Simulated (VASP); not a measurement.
Computed with LDA (Ceperley-Alder, Perdew-Zunger), VASP's LDA PAW potentials (set 64) (plane waves; VASP).

VASP ran on this input.

### POSCAR
```
AlB2
1
    1.4857388410    -2.5733747119     0.0000000000
    1.4857388410     2.5733747119     0.0000000000
    0.0000000000     0.0000000000     3.2400775586
Al B
1 2
Direct
  0.0000000000   0.0000000000   0.0000000000
  0.3333330000   0.6666670000   0.5000000000
  0.6666670000   0.3333330000   0.5000000000
```

KPOINTS:
```
Automatic mesh
0
Gamma
12 12 9
0 0 0
```

INCAR:
```
# general
SYSTEM  = AlB2
PREC    = Accurate
ENCUT   = 620   # plane-wave cut-off (eV)
LREAL   = .False.
LASPH   = .True.

# electronic loop
EDIFF   = 1E-6   # SCF stop (eV)
NELM    = 100
ALGO    = Normal   # blocked Davidson

# smearing
ISMEAR  = 1
SIGMA   = 0.1   # width (eV)

# ions
IBRION  = 2
NSW     = 40   # most ionic steps
ISIF    = 3
EDIFFG  = -0.02   # ionic stop
PSTRESS = 50

# output
LWAVE   = .False.
LCHARG  = .False.
```

POTCAR, in this order: Al B (LDA.64 set). Program: vasp_std.

The resulting files:

File OUTCAR:
```
 ion  position               nearest neighbor table
   1  0.000  0.000  0.000-   2 2.36   3 2.36   2 2.36   3 2.36   3 2.36   3 2.36   2 2.36   2 2.36
                             3 2.36   3 2.36   2 2.36   2 2.36
   2  0.333  0.667  0.500-   3 1.72   3 1.72   3 1.72   1 2.36   1 2.36   1 2.36   1 2.36   1 2.36
                             1 2.36
   3  0.667  0.333  0.500-   2 1.72   2 1.72   2 1.72   1 2.36   1 2.36   1 2.36   1 2.36   1 2.36
                             1 2.36
  LATTYP: Found a hexagonal cell.
 ALAT       =     2.9714772945
 C/A-ratio  =     1.0903928375
 Subroutine PRICEL returns:
 Original cell was already a primitive cell.
 Subroutine GETGRP returns: Found 24 space group operations
The static configuration has the point symmetry D_6h.
The dynamic configuration has the point symmetry D_6h.
 Subroutine INISYM returns: Found 24 space group operations
 Subroutine IBZKPT returns following result:
 Found     95 irreducible k-points:

 Following reciprocal coordinates:
            Coordinates               Weight
  0.000000  0.000000  0.000000      1.000000
  0.083333  0.000000  0.000000      6.000000
  0.166667  0.000000  0.000000      6.000000
  0.250000 -0.000000  0.000000      6.000000
  0.333333 -0.000000  0.000000      6.000000
  0.416667  0.000000  0.000000      6.000000
  0.500000 -0.000000  0.000000      3.000000
  0.083333  0.083333  0.000000      6.000000
  0.166667  0.083333  0.000000     12.000000
  0.250000  0.083333  0.000000     12.000000
  0.333333  0.083333  0.000000     12.000000
  0.416667  0.083333  0.000000     12.000000
  0.166667  0.166667  0.000000      6.000000
  0.250000  0.166667  0.000000     12.000000
  0.333333  0.166667  0.000000     12.000000
  0.416667  0.166667  0.000000      6.000000
  0.250000  0.250000  0.000000      6.000000
  0.333333  0.250000  0.000000     12.000000
  0.333333  0.333333  0.000000      2.000000
  0.000000  0.000000  0.111111      2.000000
  0.083333  0.000000  0.111111     12.000000
  0.166667  0.000000  0.111111     12.000000
  0.250000 -0.000000  0.111111     12.000000
  0.333333 -0.000000  0.111111     12.000000
  0.416667  0.000000  0.111111     12.000000
  0.500000 -0.000000  0.111111      6.000000
  0.083333  0.083333  0.111111     12.000000
  0.166667  0.083333  0.111111     24.000000
  0.250000  0.083333  0.111111     24.000000
  0.333333  0.083333  0.111111     24.000000
  0.416667  0.083333  0.111111     24.000000
  0.166667  0.166667  0.111111     12.000000
  0.250000  0.166667  0.111111     24.000000
  0.333333  0.166667  0.111111     24.000000
  0.416667  0.166667  0.111111     12.000000
  0.250000  0.250000  0.111111     12.000000
  0.333333  0.250000  0.111111     24.000000
  0.333333  0.333333  0.111111      4.000000
  0.000000  0.000000  0.222222      2.000000
  0.083333  0.000000  0.222222     12.000000
   k-points           NKPTS =     95   k-points in BZ     NKDIM =     95   number of bands    NBANDS=      8
   number of dos      NEDOS =    301   number of ions     NIONS =      3
   total plane-waves  NPLWV =  16128
   dimension x,y,z NGX =    24 NGY =   24 NGZ =   28
   dimension x,y,z NGXF=    48 NGYF=   48 NGZF=   56
   ions per type =               1   2
   PREC   = accura    normal or accurate (medium, high low for compatibility)
   ISTART =      0    job   : 0-new  1-cont  2-samecut
   ICHARG =      2    charge: 1-file 2-atom 10-const
   ISPIN  =      1    spin polarized calculation?
   LNONCOLLINEAR =      F non collinear calculations
   LSORBIT =      F    spin-orbit coupling
   INIWAV =      1    electr: 0-lowe 1-rand  2-diag
   ENCUT  =  620.0 eV  45.57 Ry    6.75 a.u.   6.03  6.03  6.58*2*pi/ulx,y,z
...
```

OSZICAR:
```
       N       E                     dE             d eps       ncg     rms          rms(c)
DAV:   1     0.928405226602E+01    0.92841E+01   -0.43334E+03  1544   0.102E+03
DAV:   2    -0.207063098499E+02   -0.29990E+02   -0.29028E+02  2072   0.142E+02
DAV:   3    -0.211525503929E+02   -0.44624E+00   -0.44152E+00  2096   0.197E+01
DAV:   4    -0.211537868670E+02   -0.12365E-02   -0.12358E-02  2384   0.820E-01
DAV:   5    -0.211537876375E+02   -0.77045E-06   -0.77029E-06  2096   0.147E-02    0.562E+00
DAV:   6    -0.195768204459E+02    0.15770E+01   -0.35502E+00  1784   0.112E+01    0.239E+00
DAV:   7    -0.193522779723E+02    0.22454E+00   -0.11254E+00  2024   0.629E+00    0.764E-01
DAV:   8    -0.193484121110E+02    0.38659E-02   -0.23851E-02  1752   0.154E+00    0.197E-01
DAV:   9    -0.193476549532E+02    0.75716E-03   -0.39889E-03  1872   0.381E-01    0.563E-02
DAV:  10    -0.193476551506E+02   -0.19739E-06   -0.66223E-05  2032   0.811E-02    0.271E-02
DAV:  11    -0.193476551499E+02    0.67473E-09   -0.11357E-06  2032   0.102E-02
   1 F= -.18574458E+02 E0= -.18574463E+02  d E =-.185745E+02
       N       E                     dE             d eps       ncg     rms          rms(c)
DAV:   1    -0.193287369240E+02    0.18918E-01   -0.24048E-01  1656   0.616E+00    0.314E-01
DAV:   2    -0.193270434426E+02    0.16935E-02   -0.28628E-03  2104   0.433E-01    0.173E-01
DAV:   3    -0.193264482067E+02    0.59524E-03   -0.95903E-04  1848   0.226E-01    0.360E-02
DAV:   4    -0.193263982717E+02    0.49935E-04   -0.74626E-05  1784   0.588E-02    0.167E-02
DAV:   5    -0.193263977929E+02    0.47881E-06   -0.11877E-06  1768   0.108E-02
   2 F= -.18580927E+02 E0= -.18580846E+02  d E =-.646871E-02
       N       E                     dE             d eps       ncg     rms          rms(c)
DAV:   1    -0.193387654457E+02   -0.12367E-01   -0.28219E-02  1624   0.210E+00    0.108E-01
DAV:   2    -0.193385637469E+02    0.20170E-03   -0.34415E-04  2120   0.149E-01    0.596E-02
DAV:   3    -0.193384934767E+02    0.70270E-04   -0.11235E-04  1856   0.769E-02    0.127E-02
DAV:   4    -0.193384873626E+02    0.61141E-05   -0.90642E-06  1808   0.203E-02    0.570E-03
DAV:   5    -0.193384872912E+02    0.71386E-07   -0.18644E-07   912   0.405E-03
   3 F= -.18583522E+02 E0= -.18583454E+02  d E =-.906380E-02
       N       E                     dE             d eps       ncg     rms          rms(c)
DAV:   1    -0.193384721352E+02    0.15227E-04   -0.87407E-03  2152   0.828E-01    0.618E-02
DAV:   2    -0.193382679131E+02    0.20422E-03   -0.52209E-04  1944   0.159E-01    0.285E-02
DAV:   3    -0.193382361848E+02    0.31728E-04   -0.15025E-04  1976   0.780E-02    0.896E-03
DAV:   4    -0.193382349851E+02    0.11997E-05   -0.47879E-06  1824   0.189E-02    0.268E-03
DAV:   5    -0.193382349141E+02    0.70958E-07   -0.39816E-07  1040   0.436E-03
   4 F= -.18583695E+02 E0= -.18583552E+02  d E =-.173439E-03
       N       E                     dE             d eps       ncg     rms          rms(c)
DAV:   1    -0.193384417756E+02   -0.20679E-03   -0.86487E-04  2144   0.260E-01    0.195E-02
DAV:   2    -0.193384213597E+02    0.20416E-04   -0.52215E-05  1920   0.502E-02    0.901E-03
DAV:   3    -0.193384181865E+02    0.31732E-05   -0.15017E-05  1984   0.246E-02    0.284E-03
DAV:   4    -0.193384180633E+02    0.12320E-06   -0.46005E-07   984   0.593E-03
   5 F= -.18583743E+02 E0= -.18583627E+02  d E =-.221726E-03
```

### OUTCAR
```
------------------------ aborting loop because EDIFF is reached ----------------------------------------
  FORCE on cell =-STRESS in cart. coord.  units (eV):
  Direction    XX          YY          ZZ          XY          YZ          ZX
  --------------------------------------------------------------------------------------
  Total        0.7545526      0.7545523      0.7571873     -0.0000000      0.0000000     -0.0000000
  in kB       49.9919094     49.9918916     50.1664699     -0.0000000      0.0000000     -0.0000000
  external PRESSURE =       0.0500903 kB  Pullay stress =      50.0000000 kB
  volume of cell :       24.18
      direct lattice vectors                 reciprocal lattice vectors
     1.475556304 -2.555738035  0.000000000     0.338855250 -0.195638204  0.000000000
     1.475556304  2.555738035 -0.000000000     0.338855250  0.195638204  0.000000000
    -0.000000000  0.000000000  3.206256368     0.000000000  0.000000000  0.311890219
 POSITION                                       TOTAL-FORCE (eV/Angst)
 -----------------------------------------------------------------------------------
      0.00000     -0.00000      0.00000         0.000000     -0.000000      0.000000
      1.47556      0.85191      1.60313         0.000000      0.000000     -0.000000
      1.47556     -0.85191      1.60313        -0.000000     -0.000000      0.000000
 -----------------------------------------------------------------------------------
    total drift:                                0.000000     -0.000000      0.000000
  FREE ENERGIE OF THE ION-ELECTRON SYSTEM (eV)
  ---------------------------------------------------
  free  energy   TOTEN  =       -19.3384180633 eV

  energy  without entropy=      -19.3380678081  energy(sigma->0) =      -19.33830131
  enthalpy is  TOTEN    =       -18.5837433740 eV   P V=        0.7546746893

 reached required accuracy - stopping structural energy minimisation
```
(Selected blocks of OUTCAR.)

**CONTCAR**
```
AlB2
   1.00000000000000
     1.4755563035652590   -2.5557380345600564    0.0000000000000000
     1.4755563035652590    2.5557380345600564   -0.0000000000000000
    -0.0000000000000000    0.0000000000000000    3.2062563683131633
  Al              B
     1     2
Direct
     0.0000000000000000    0.0000000000000000    0.0000000000000000
     0.3333330000000032    0.6666669999999968    0.5000000000000000
     0.6666669999999968    0.3333330000000032    0.5000000000000000
```

File OUTCAR:
```
 val. band max:       10.6892306057   @ k =   0.2500   0.2500   0.4444

 cond. band min:      10.6948867037   @ k =   0.3333   0.2500   0.1111


 Fermi energy:        10.6933855288

 k-point     1 :       0.0000    0.0000    0.0000
  band No.  band energies     occupation
      1      -5.4896      2.00000
      2       5.2912      2.00000
      3       8.9814      2.00000
      4       8.9815      2.00000
      5      10.1435      2.00000
      6      14.1287      0.00000
      7      14.1288      0.00000
      8      18.2024      0.00000

 k-point     2 :       0.0833    0.0000    0.0000
  band No.  band energies     occupation
      1      -5.3562      2.00000
      2       5.4275      2.00000
      3       8.2419      2.00000
      4       8.5820      2.00000
      5      10.2423      2.00000
      6      14.0870      0.00000
      7      14.7895      0.00000
      8      18.3592      0.00000

 k-point     3 :       0.1667    0.0000    0.0000
  band No.  band energies     occupation
      1      -4.9569      2.00000
      2       5.8345      2.00000
      3       6.5530      2.00000
      4       7.7685      2.00000
      5      10.5667      2.07040
      6      13.8246      0.00000
      7      16.3684      0.00000
      8      18.3398      0.00000

 k-point     4 :       0.2500   -0.0000    0.0000
  band No.  band energies     occupation
      1      -4.2952      2.00000
      2       4.5851      2.00000
      3       6.5045      2.00000
      4       6.9679      2.00000
      5      11.0847     -0.00000
      6      13.4574      0.00000
      7      16.4396      0.00000
      8      18.1718      0.00000

 k-point     5 :       0.3333   -0.0000    0.0000
  band No.  band energies     occupation
      1      -3.3766      2.00000
      2       2.6346      2.00000
      3       6.3447      2.00000
      4       7.4139      2.00000
      5      11.6782     -0.00000
      6      13.2594      0.00000
      7      14.4440      0.00000
...
```

Energy and stress use the plane-wave basis of the starting cell.

The compound is AlB2 in the AlB2 type structure. This run relaxes it under an external pressure of 5 GPa. Symmetry was kept, so distortions that lower it aren't found. The electron count is odd and the run is not spin-polarised, which forces a metal.
